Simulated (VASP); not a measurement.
Here is the system:

```xyz
5
Lattice="3.8812 0.0000 0.0000 0.0000 3.8812 0.0000 0.0000 0.0000 4.1598" Properties=species:S:1:pos:R:3 pbc="T T T"
Pb     0.0000     0.0000     0.0016
Ti     1.9406     1.9406     2.2365
O      1.9406     1.9406     0.4580
O      1.9406     0.0000     2.5647
O      0.0000     1.9406     2.5647
```

Method: PBEsol GGA, VASP's PBE PAW potentials (set 64) (plane waves; VASP). Numerical set-up: 520 eV cut-off, Gaussian smearing of 0.050 eV, potentials Pb_d Ti_sv O.

Unless said otherwise, spin-orbit coupling is left out, though it shifts the bands of the heavy elements here.

Problem. Estimate the band gap (along the path) with the smallest direct gap where there is one.

Solution. 
The band gap (along the path) is 1.64 eV and the smallest direct gap (along the path) comes out as 2.12 eV.

The structure comes from a measured TiPbO3 entry (P4mm) of the Crystallography Open Database, whose conditions weren't checked. It was relaxed first.
